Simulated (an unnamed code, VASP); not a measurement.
# MoS2: VASP beside the unnamed code, part 2 of 2

One calculation is typed for both programs; each brings its own data sets. How far apart do they land? The cell is taken from a series of runs on this material, whose earlier steps may have relaxed, scaled, displaced or heated it; both programs get it as it stands.

VASP 6.6.1 and the unnamed code.

So far: The structure; the unnamed code: single point, HSE06.

## (3) VASP: single point, HSE06

Level of this step: HSE06, no spin polarisation; plane waves and PAW (Mo_sv, S) (VASP).

The same cell, functional and mesh now go to VASP, with its own data sets.

Lines of VASP's logs that name or quote its potential files are left out.

The run reads the wave functions of an earlier VASP run, which isn't shown here.

INCAR reads:

```
SYSTEM = MoS2
PREC = Accurate
ENCUT = 400
EDIFF = 1E-06
NELM = 100
ISMEAR = 0
SIGMA = 0.01
LREAL = .FALSE.
ALGO = Normal
LHFCALC = .TRUE.
AEXX = 0.25
GGA = PE
HFSCREEN = 0.208
LASPH = .TRUE.
NBANDS = 19
PRECFOCK = Fast
LORBIT = 11
LWAVE = .FALSE.
LCHARG = .FALSE.
KPAR = 4
NCORE = 2
ISIF = 2
LDIPOL = .TRUE.
IDIPOL = 3
DIPOL = 0.5 0.5 0.5
LVHAR = .TRUE.
```

POSCAR reads:

```
MoS2
1.0
    3.1367688225      0.0000000000      0.0000000000
   -1.5683844112      2.7165214861      0.0000000000
    0.0000000000      0.0000000000     29.5000000000
Mo S
1 2
Direct
    0.3333333333      0.6666666667      0.5000000000
    0.6666666667      0.3333333333      0.5535268813
    0.6666666667      0.3333333333      0.4464731187
```

KPOINTS reads:

```
Automatic mesh
0
Gamma
6 6 1
0 0 0
```

Potentials, in the order of the species: Mo_sv and S (PBE family, release 64).

Run with:

```
$ mpirun -np 8 vasp_std
```

Numbers of over 12 decimals in the logs are rounded to 6 here.

The log of the run:

```text
[banner, memory and clock lines left out]
running    8 mpi-ranks, on    1 nodes
 distrk:  each k-point on    2 cores,    4 groups
 distr:  one band on    2 cores,    1 groups

 POSCAR found type information on POSCAR MoS
 POSCAR found :  2 types and       3 ions
 LDA part: xc-table for (Slater+PW92), standard interpolation
 found WAVECAR, reading the header
 POSCAR, INCAR and KPOINTS ok, starting setup
 FFT: planning ... GRIDC
 FFT: planning ... GRID_SOFT
 FFT: planning ... GRID
 reading WAVECAR
 the WAVECAR file was read successfully
 initial charge from wavefunction
 entering main loop
       N       E                     dE             d eps       ncg     rms          rms(c)
DAV:   1    -0.261815430916E+02   -0.26182E+02   -0.66528E-01   306   0.559E+00    0.274E+00
DAV:   2    -0.261571812561E+02    0.24362E-01   -0.14522E-01   287   0.297E+00    0.144E+00
DAV:   3    -0.261600936410E+02   -0.29124E-02   -0.73320E-03   308   0.575E-01    0.685E-01
DAV:   4    -0.261586396624E+02    0.14540E-02   -0.70688E-03   290   0.462E-01    0.333E-01
DAV:   5    -0.261587273020E+02   -0.87640E-04   -0.98995E-04   287   0.228E-01    0.181E-01
DAV:   6    -0.261587016086E+02    0.25693E-04   -0.37410E-04   296   0.121E-01    0.108E-01
DAV:   7    -0.261587096366E+02   -0.80281E-05   -0.25524E-05   290   0.456E-02    0.531E-02
DAV:   8    -0.261587164696E+02   -0.68330E-05   -0.15449E-05   328   0.241E-02    0.259E-02
DAV:   9    -0.261587210233E+02   -0.45537E-05   -0.23538E-06   258   0.111E-02    0.164E-02
DAV:  10    -0.261587249451E+02   -0.39218E-05   -0.71060E-07   237   0.522E-03    0.924E-03
DAV:  11    -0.261587279854E+02   -0.30403E-05   -0.22906E-07   199   0.378E-03    0.491E-03
DAV:  12    -0.261587304964E+02   -0.25111E-05   -0.11110E-07   237   0.201E-03    0.283E-03
DAV:  13    -0.261587321143E+02   -0.16179E-05   -0.52929E-08   194   0.123E-03    0.184E-03
DAV:  14    -0.261587337093E+02   -0.15950E-05   -0.47369E-08   205   0.962E-04    0.125E-03
DAV:  15    -0.261587347151E+02   -0.10058E-05   -0.25678E-08   175   0.686E-04    0.908E-04
DAV:  16    -0.261587357331E+02   -0.10179E-05   -0.31006E-08   194   0.575E-04    0.727E-04
DAV:  17    -0.261587363657E+02   -0.63261E-06   -0.17929E-08   178   0.430E-04
   1 F= -.26158736E+02 E0= -.26158736E+02  d E =-.370141E-81
```

From OUTCAR (step 3):

```text
ion  position               nearest neighbor table
   1  0.333  0.667  0.500-   2 2.40   3 2.40   2 2.40   3 2.40   2 2.40   3 2.40
   2  0.667  0.333  0.554-   1 2.40   1 2.40   1 2.40
   3  0.667  0.333  0.446-   1 2.40   1 2.40   1 2.40

  LATTYP: Found a hexagonal cell.
 ALAT       =     3.1367688225
 C/A-ratio  =     9.4045821255

 Subroutine GETGRP returns: Found 12 space group operations
 (whereof 12 operations were pure point group operations)

The static configuration has the point symmetry D_3h.

 Found      7 irreducible k-points:

   k-points           NKPTS =      7   k-points in BZ     NKDIM =     36   number of bands    NBANDS=     19

   dimension x,y,z NGX =    20 NGY =   20 NGZ =  192
   dimension x,y,z NGXF=    40 NGYF=   40 NGZF=  384

   ENCUT  =  400.0 eV  29.40 Ry    5.42 a.u.   5.12  5.12 48.11*2*pi/ulx,y,z

   NELECT =      26.0000    total number of electrons

 k-points in reciprocal lattice and weights: Automatic mesh
   0.00000000  0.00000000  0.00000000       0.028
   0.16666667  0.00000000  0.00000000       0.167
   0.33333333  0.00000000  0.00000000       0.167
   0.50000000 -0.00000000  0.00000000       0.083
   0.16666667  0.16666667  0.00000000       0.167
   0.33333333  0.16666667  0.00000000       0.333
   0.33333333  0.33333333  0.00000000       0.056

  exchange ACFDT corr.  =         0.00000000  see jH, gK, PRB 81, 115126

 dipolmoment           0.000000      0.000000      0.000000 electrons x Angstroem

 average (electrostatic) potential at core
       1 -79.5631       2 -90.9688       3 -90.9688

 E-fermi :  -3.4243

 k-point     1 :       0.0000    0.0000    0.0000
  band No.  band energies     occupation
    ...
      9      -6.4879      2.00000
     10      -5.8608      2.00000
     11      -5.1338      2.00000
     12      -5.1338      2.00000
     13      -3.8124      2.00000
     14       0.0406      0.00000
     15       0.0406      0.00000
     16       0.2386      0.00000
     17       0.2386      0.00000
     18       2.4151      0.00000
    ...

 k-point     2 :       0.1667    0.0000    0.0000
  band No.  band energies     occupation
    ...
      9      -6.9642      2.00000
     10      -6.0070      2.00000
     11      -5.7877      2.00000
     12      -4.9463      2.00000
     13      -4.0869      2.00000
     14      -0.6470      0.00000
     15      -0.2113      0.00000
     16      -0.1602      0.00000
     17       0.7105      0.00000
     18       3.0178      0.00000
    ...

 k-point     3 :       0.3333    0.0000    0.0000
  band No.  band energies     occupation
    ...
      9      -8.0913      2.00000
     10      -6.7394      2.00000
     11      -5.6527      2.00000
     12      -5.0439      2.00000
     13      -4.7912      2.00000
     14      -0.6200      0.00000
     15      -0.6011      0.00000
     16       0.7132      0.00000
     17       1.5048      0.00000
     18       4.3819      0.00000
    ...

  Total       -0.2711643     -0.2711643     -1.9463208     -0.0000000     -0.0000000     -0.0000000
  in kB       -1.7283248     -1.7283248    -12.4053018     -0.0000000     -0.0000000     -0.0000000
  external PRESSURE =      -5.2873171 kB  Pullay stress =       0.0000000 kB

  energy-cutoff  :      400.00
  volume of cell :      251.37
      direct lattice vectors                 reciprocal lattice vectors
     3.136768823  0.000000000  0.000000000     0.318799394  0.184058916  0.000000000
    -1.568384411  2.716521486  0.000000000     0.000000000  0.368117832  0.000000000
     0.000000000  0.000000000 29.500000000     0.000000000  0.000000000  0.033898305

 POSITION                                       TOTAL-FORCE (eV/Angst)
 -----------------------------------------------------------------------------------
     -0.00000      1.81101     14.75000        -0.000000     -0.000000      0.000000
      1.56838      0.90551     16.32904         0.000000      0.000000     -0.577382
      1.56838      0.90551     13.17096        -0.000000     -0.000000      0.577382
 -----------------------------------------------------------------------------------
    total drift:                                0.000000     -0.000001      0.000003

  FREE ENERGIE OF THE ION-ELECTRON SYSTEM (eV)
  ---------------------------------------------------
  free  energy   TOTEN  =       -26.1587363657 eV

  energy  without entropy=      -26.1587363657  energy(sigma->0) =      -26.15873637

 vacuum level on the upper side and lower side of the slab         2.705         2.705

 total charge
# of ion       s       p       d       tot
------------------------------------------
    1        2.294   6.237   3.901  12.432
    2        1.359   2.350   0.000   3.708
    3        1.359   2.350   0.000   3.708
--------------------------------------------------
tot          5.012  10.936   3.901  19.849

[... 3 further parts left out ...]
```

This run has no spin polarisation, so a moment on Mo, if there is one, isn't seen. The k-mesh is coarse for exact exchange; levels may shift by about 0.1 eV on a finer one.

## (4) Comparison

Known differences besides the potentials themselves: exact exchange at q = 0 is treated differently, which shows on coarse meshes; VASP keeps PBE cores, the unnamed code makes them for the functional; fixed occupations in the unnamed code, narrow Gaussian smearing in VASP; the unnamed code cuts the interaction across the vacuum, VASP repeats the sheet with a dipole correction (LDIPOL); the cutoff is 420 eV in the unnamed code and 400 eV in VASP; VASP takes a coarser grid for exact exchange (PRECFOCK = Fast). Total energies have different zeros and are not compared.

Both answers:

| quantity | unnamed code | VASP | difference |
| --- | --- | --- | --- |
| gap on the k mesh (eV) | 2.349 | 2.351 | -0.002 |

A gap on the mesh is an upper bound, since the band edges may lie between its points. Where the cell holds vacuum, a pressure given here is an average over it and none of the material.

## (5) Outcome

| Item | Value |
| --- | --- |
| difference in gap on the k mesh (single point, HSE06) | -0.0019 eV |

The difference in gap on the k mesh is -0.0019 eV (single point, HSE06), within the 0.08 eV picked in this series as the mark of a large difference. Such differences can come from data sets, numerical settings and the points named under the comparisons, not from the functional's error against experiment.

[Lines on the potential files, build, host, timing and source positions are cut from VASP's logs without a mark.]

[Logs are printed without paths, hosts, clocks, repeated set-up lines and the standing remarks that a program may print on its own settings, such as how far it seeks lower states.]

[Hosts, paths, dates, database ids (printed as entryN), source tags and the programs' standing remarks are cut or masked in the printed files.]

[VASP runs that did not converge can be left out without a line of their own.]
